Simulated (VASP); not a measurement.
Input of a VASP 6.6.1 run:

INCAR

```
SYSTEM = Mo2Pb
PREC     = Accurate       ! precision mode
ENCUT    = 520            ! plane-wave cutoff, eV
EDIFF    = 1E-6           ! SCF threshold, eV
ISMEAR   = 0              ! smearing method
SIGMA    = 0.1            ! smearing width, eV
LREAL    = .False.        ! projectors in reciprocal space
LASPH    = .True.         ! aspherical terms in the spheres
NELM     = 100            ! most SCF steps
ALGO     = Normal         ! electronic algorithm
ISIF     = 2              ! what is computed and relaxed
LWAVE    = .False.        ! write WAVECAR
LCHARG   = .False.        ! write CHGCAR
GGA      = PE             ! functional
NBANDS   = 51             ! bands
```

Contents of KPOINTS:

```
regular mesh
0
Gamma
  4 4 4
  0 0 0
```

File POSCAR:

```
Mo2Pb
1.0
    5.1455470698      0.0000000000      0.0000000000
    0.0000000000      5.1455470698      0.0000000000
    0.0000000000      0.0000000000      5.1455470698
Mo Pb
4 2
Direct
    0.2500000000      0.2500000000      0.2500000000
    0.2500000000      0.7500000000      0.7500000000
    0.7500000000      0.7500000000      0.2500000000
    0.7500000000      0.2500000000      0.7500000000
    0.0000000000      0.0000000000      0.0000000000
    0.5000000000      0.5000000000      0.5000000000
```

Potentials or basis: VASP PAW PBE potentials, release 64 (Mo_sv, Pb_d).

Launch:

```sh
$ cat potpaw_PBE.64/Mo_sv/POTCAR potpaw_PBE.64/Pb_d/POTCAR > POTCAR
$ mpirun -np 1 vasp_std > vasp.out
```

(1) What does it give for the band gap on the k mesh?

(2) What does it give for the pressure?

## Answers

(1) none (metal or under the smearing width).

(2) 54.1 GPa.

Caveat: the pressure on the cell as given is tens of GPa.

Timing: the PBE single point behind this (6 atoms in its input) needed 75 s of wall time on one MPI rank of Intel Xeon Platinum 8259CL (Skylake/Cascade Lake). The host was shared, so the time is rough.
